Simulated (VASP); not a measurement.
Input:

```
CELL_PARAMETERS angstrom
      0.00000     3.12000     3.12000
      3.12000     0.00000     3.12000
      3.12000     3.12000     0.00000
ATOMIC_POSITIONS crystal
  Sr 0.00000 0.00000 0.00000
  Se 0.50000 0.50000 0.50000
```

The numbers are results of PBE GGA, VASP's PBE PAW potentials (set 64) (plane waves; VASP 6.6.1), not measurements. Settings: PREC = Low, 400 eV cut-off, 7×7×7 Γ-centred mesh, Gaussian smearing of 0.050 eV, potentials Sr_sv Se.

Task: Predict the energy per atom (σ→0), pressure.

Result: 
The energy per atom (σ→0) is -4.631 eV/atom and the pressure comes out as 1.28 GPa.

Total energies compare only between runs with the same potentials, cut-off and functional.

The compound is SrSe in the rock salt structure. The cell was not relaxed at this level. The run is one of a series of settings (PREC = Low against the base run), some of them coarse on purpose.
